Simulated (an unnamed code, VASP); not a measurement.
# In3Bi in two plane-wave programs, part 2 of 2

Wanted: the spread between two codes on one cell, functional and k mesh. The cell is generated by rule, not measured, and may not be a known phase. The cell is taken from a series of runs on this material, whose earlier steps may have relaxed, scaled, displaced or heated it; both programs get it as it stands.

VASP 6.6.1 and the unnamed code.

So far: The starting structure; VASP: zone-centre phonons, PBEsol.

The structure was built from a prototype and need not be the compound's stable phase.

## Step 3: unnamed code: zone-centre phonons, PBEsol

Level of this step: the unnamed code beside VASP: Kohn-Sham DFT, plane waves, PBEsol (unnamed code).

Unnamed-code runs on norm-conserving files, of PseudoDojo where its log says so.

The same cell, functional, mesh and smearing now go to the unnamed code, which takes its cutoff from its data sets.

The input, input.yaml:

```yaml
crystal:
  lattice:
    - [0.0, 3.7932103574, 3.7932103574]
    - [3.7932103574, 0.0, 3.7932103574]
    - [3.7932103574, 3.7932103574, 0.0]
  atoms:
    - { symbol: Bi, position: [0.0, 0.0, 0.0] }
    - { symbol: In, position: [0.25, 0.25, 0.25] }
    - { symbol: In, position: [0.75, 0.75, 0.75] }
    - { symbol: In, position: [0.5, 0.5, 0.5] }
kpoints:
  mp_grid: { grid: [12, 12, 12] }
hamiltonian:
  xc: pbesol
  pseudopotentials: { kind: nc }
scf:
  occupations: { method: methfessel_paxton, width: 0.2 }
output:
  eigenvalues: true
phonons:
  method: dfpt
```

Launch:

```sh
dft run input.yaml --threads 4 --pin off --max-ram 7168MiB --backend cpu --events-out ev --progress --plain --runs-dir out
```

Numbers of over 12 decimals in the logs are rounded to 6 here.

Output:

```text
zone centre: on kpoints.mp_grid the ground state, and the responses unless they are solved on pairs of k-points, stand on 163 of the mesh's 1728 k-points, reduced under 8 symmetry operations, with k and −k counted as one. Each operation leaves every solved displacement unchanged or reverses it
Engine: dft, aarch64-unknown-linux-gnu
Pseudopotentials: kind: nc
Pseudopotential: Bi, nc, valence charge 15, recommended cutoff 897.975746 eV (normal), Bi.nc.paw (PseudoDojo's, or run here from an input of PseudoDojo's: the run reads no file of this project's for it)
Pseudopotential: In, nc, valence charge 13, recommended cutoff 952.398519 eV (normal), In.nc.paw (PseudoDojo's, or run here from an input of PseudoDojo's: the run reads no file of this project's for it)
Functional definition: PBEsol
  exchange = pbesol_x
  correlation = pbesol_c
Crystal: 4 atoms, lattice volume = 109.157 Å³
Basis set: ecut = 952.398519 eV, 7391 PW (Γ), exchange–correlation on 108×108×108 points (8 copies of the dense FFT grid, shifted against one another)
Bands: 33, of which v1, the nominal top of the filled ones, is band 27 counted from 1 (26 counted from 0)
Symmetry: 48 space group operations
k-points: 163 of 1728 (irreducible under 8 space group operations, time reversal used)
Non-local potential: Bi, projectors of the file, l = 0: 2, l = 1: 2, l = 2: 2, l = 3: 2
Non-local potential: In, projectors of the file, l = 0: 2, l = 1: 2, l = 2: 2
Initial density: superposition of atomic densities (chi_scale 0.1, normalization cell, long waves kept (reshape's long-wave potential 0.00 eV rms))
Initial wavefunctions: pseudopotential atomic-orbital guess
Functional: x = pbesol(κ = 0.804, μ = 0.123457), c = pbesol(β = 0.046)
SCF iter   1: F=—  HF=-7634.908969 eV  |F-HF|=—  |Δ(HF+E_count)|=         —  Δρ=1.54e-2  dr2=5.95e-1  ethr=3.10e-3  ⟨swp⟩=9.4  Hψ=48771  notcnv=0  defer=46
automatic band count: the SCF goes on with 39 bands, as 33 were too few: they end inside the smearing window of the response
preconditioner: auto → Kerker (q_TF=auto, 2.426 Å⁻¹)  [metal: Δε(μ)=0.034 eV  Ē_g=18.349 eV  σ=0.200 eV  W_gap=0.14  n_scr=26 (ndim 8)  ℏωp=26.1 eV  f_vac=0.000  D(μ)=2.84/eV (n_scr^D=14)]
SCF iter   2: F=—  HF=-7634.779859 eV  |F-HF|=—  |Δ(HF+E_count)|=   1.29e-1  S|Δr|=    0.00e0  Δρ=9.47e-3  dr2=2.27e-1  ethr=1.10e-3  ⟨swp⟩=1.0  Hψ=7662  notcnv=0  defer=50
SCF iter   3: F=—  HF=-7634.707378 eV  |F-HF|=—  |Δ(HF+E_count)|=   7.25e-2  S|Δr|=    0.00e0  Δρ=2.02e-3  dr2=1.94e-3  ethr=4.21e-4  ⟨swp⟩=2.0  Hψ=10231  notcnv=0  defer=50
SCF iter   4: F=—  HF=-7634.707282 eV  |F-HF|=—  |Δ(HF+E_count)|=   9.60e-5  S|Δr|=    0.00e0  Δρ=1.04e-3  dr2=7.11e-4  ethr=3.59e-6  ⟨swp⟩=2.0  Hψ=10471  notcnv=0  defer=100
SCF iter   5: F=—  HF=-7634.707022 eV  |F-HF|=—  |Δ(HF+E_count)|=   2.60e-4  S|Δr|=    0.00e0  Δρ=2.36e-4  dr2=4.17e-5  ethr=1.32e-6  ⟨swp⟩=2.1  Hψ=9995  notcnv=0  defer=100
SCF iter   6: F=—  HF=-7634.707033 eV  |F-HF|=—  |Δ(HF+E_count)|=   1.03e-5  S|Δr|=    0.00e0  Δρ=6.69e-5  dr2=4.00e-6  ethr=7.72e-8  ⟨swp⟩=3.5  Hψ=12253  notcnv=0  defer=100
SCF iter   7: F=—  HF=-7634.706924 eV  |F-HF|=—  |Δ(HF+E_count)|=   1.09e-4  S|Δr|=    0.00e0  Δρ=1.51e-5  dr2=2.06e-7  ethr=7.41e-9  ⟨swp⟩=2.3  Hψ=10720  notcnv=0  defer=484
SCF iter   8: F=—  HF=-7634.706923 eV  |F-HF|=—  |Δ(HF+E_count)|=   3.74e-8  S|Δr|=    0.00e0  Δρ=4.02e-6  dr2=1.50e-8  ethr=3.81e-10  ⟨swp⟩=3.1  Hψ=12147  notcnv=0  defer=484
SCF iter   9: F=—  HF=-7634.706923 eV  |F-HF|=—  |Δ(HF+E_count)|=   3.49e-9  S|Δr|=    0.00e0  Δρ=7.90e-7  dr2=5.15e-10  ethr=2.77e-11  ⟨swp⟩=2.8  Hψ=11392  notcnv=0  defer=484
SCF iter  10: F=—  HF=-7634.706923 eV  |F-HF|=—  |Δ(HF+E_count)|=  3.00e-11  S|Δr|=    0.00e0  Δρ=1.26e-7  dr2=1.99e-11  ethr=1.00e-12  ⟨swp⟩=3.1  Hψ=12022  notcnv=0  defer=484
SCF iter  11: F=-7634.706923 eV  HF=-7634.706923 eV  |F-HF|=0.00e0  |Δ(HF+E_count)|=  1.82e-12  S|Δr|=    0.00e0  Δρ=2.04e-8  dr2=3.47e-13  ethr=1.00e-12  ⟨swp⟩=17.8  Hψ=48216  notcnv=0
SCF 1 converged in 11 iterations: F = -7634.706923 eV  dr2 = 3.47e-13
DFPT response loops at Γ: preconditioner auto → Kerker (q_TF=auto, 2.426 Å⁻¹) (partly filled bands, converged f_vac=0.000); β = 1.00, the filter's whole step (`scf.mixing.beta` (0.50) is not read by the response loops under this deck's `scf.mixing.preconditioner`; to damp them name `kerker` or `kerker_dos`, under which they read `scf.mixing.beta`, and type it under 1.00, their step now; both keys bind the ground state too); Broyden in place of MSR1
SCF converged after 11 iterations
Stability not checked: this state was not tested for a lower state beside it, because cold or Methfessel-Paxton smearing, or corrected tetrahedra, fill the levels in a way that the test cannot read (fill_not_monotonic; see scf.lower_state_search)
Free energy (F): -7634.706923 eV
Harris-Foulkes:  -7634.706923 eV  (|F-HF|=0.00e0)
Internal energy: -7634.697120 eV  (E = F + TS)
E sigma→0 (E₀):  -7634.704473 eV
Entropy (-TS):   -0.009803 eV (-2.451 meV/atom)
Fermi energy:    10.914006 eV
--- Per-component energies (eV) ---
  E_band       = -140.830417
  E_kinetic    = 4470.349167
  E_local      = -4779.075429  (includes V_loc(G=0)·N_el)
  E_nonlocal   = -1616.356657
  E_hartree    = 1532.375207
  E_xc         = -2195.879385
  E_vxc        = -1280.497891  (∫ρ·V_xc dr)
  E_ewald      = -5046.110024
  E_smearing   = -0.009803  (= −TS)
  E_closure    = 0.000000  (closes the sum)
  Σ components = -7634.706923   (vs F -7634.706923, Δ=0.00e0)
--- Band table (eV; the first three rows and the last of 163) ---
  k-point 0: bands = [... 23 lower, 9.3016, 9.3016, 9.3016, 10.5986, 10.6866, 10.6866, 10.6866, 11.6127, ... 8 higher]
  k-point 1: bands = [... 23 lower, 9.1504, 9.1989, 9.1989, 10.0697, 10.7985, 10.7985, 11.3048, 11.5751, ... 8 higher]
  k-point 2: bands = [... 23 lower, 8.9998, 8.9998, 9.3188, 9.4342, 10.7864, 10.7864, 11.7769, 11.7769, ... 8 higher]
  k-point 162: bands = [... 23 lower, 4.8276, 9.5356, 9.5930, 10.2582, 10.2582, 14.1063, 14.1063, 15.4520, ... 8 higher]
--- Phonons (Γ-DFPT): 3 representative perturbations + reference, on 163 of 1728 k-points (Σ response iterations 10) ---
  k mesh reduced under 8 symmetry operations, with k and −k counted as one. Each operation leaves every solved displacement unchanged or reverses it
  ASR residual: 7.376e-4 → 0.000e0 eV/Å²; symmetrization residual: 2.645e-4 eV/Å²
  ASR residual per site (eV/Å²): 7.38e-4 2.50e-4 2.50e-4 9.40e-5
  Γ frequencies (cm⁻¹): 0.00 0.00 0.00 62.90 62.90 62.90 67.91 67.91 67.91 80.83 80.83 80.83
  non-analytic LO–TO correction: not included (Born effective charges unavailable; polar crystals: no LO–TO splitting at Γ)
```

The job ended after 3.6 min (4 threads of Arm Neoverse V1, shared host; peak memory 4.5 GiB).

## Step 4: Differences

Known differences besides the potentials themselves: the cutoff is 952.399 eV in the unnamed code and 500 eV in VASP. Total energies have different zeros and are not compared.

Both answers:

| quantity | unnamed code | VASP | difference |
| --- | --- | --- | --- |
| optical mode 1 to 3 (cm⁻¹) | 62.9 | 62.4 | +0.81 % |
| optical mode 4 to 6 (cm⁻¹) | 67.9 | 67.4 | +0.76 % |
| optical mode 7 to 9 (cm⁻¹) | 80.8 | 80.7 | +0.10 % |

Modes are paired by rising frequency, not by their patterns, so a pair may set unlike modes beside each other; they are those without the splitting of longitudinal modes.

## Step 5: Results

| Item | Value |
| --- | --- |
| r.m.s. difference of the optical zone-centre modes, each program's sorted by frequency (zone-centre phonons, PBEsol) | 0.42 cm⁻¹ |
| difference in optical mode 1 to 3 (zone-centre phonons, PBEsol) | +0.8 % |

In words: The r.m.s. difference of the optical zone-centre modes, each program's sorted by frequency is 0.42 cm⁻¹ (zone-centre phonons, PBEsol). Among the rows given in per cent, the largest difference of the zone-centre phonons, PBEsol pair is in optical mode 1 to 3, +0.8 %. Such differences can come from data sets, numerical settings and the points named under the comparisons, not from the functional's error against experiment.

[Lines on the potential files, build, host, timing and source positions are cut from VASP's logs without a mark.]

[Logs are printed without paths, hosts, clocks, repeated set-up lines and the standing remarks that a program may print on its own settings, such as how far it seeks lower states.]

[Hosts, paths, dates, database ids (printed as entryN), source tags and the programs' standing remarks are cut or masked in the printed files.]

[VASP runs that did not converge can be left out without a line of their own.]
